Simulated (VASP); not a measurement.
Given:

```
CELL_PARAMETERS angstrom
      0.00000     2.17401     2.17401
      2.17401     0.00000     2.17401
      2.17401     2.17401     0.00000
ATOMIC_POSITIONS crystal
  Nb 0.00000 0.00000 0.00000
  N  0.50000 0.50000 0.50000
```

These are RPBE GGA, VASP's PBE PAW potentials (set 64) (plane waves; VASP 6.6.1) values and carry that method's errors. Settings: 520 eV cut-off, 14×14×14 Γ-centred mesh, first-order Methfessel-Paxton smearing of 0.10 eV, potentials Nb_sv N.

Q: Give the stress tensor in GPa (positive for a compressed cell).

A: 
```
21.04   0.00   0.00
 0.00  21.04   0.00
 0.00   0.00  21.04
```
The pressure is its mean diagonal, 21.04 GPa.

The compound is NbN in the rock salt structure, the cubic δ form, which competes with hexagonal ones. This cell is one point of a volume scan, at 0.94 of the reference volume. VASP warned that the highest band is occupied, so more bands are needed.
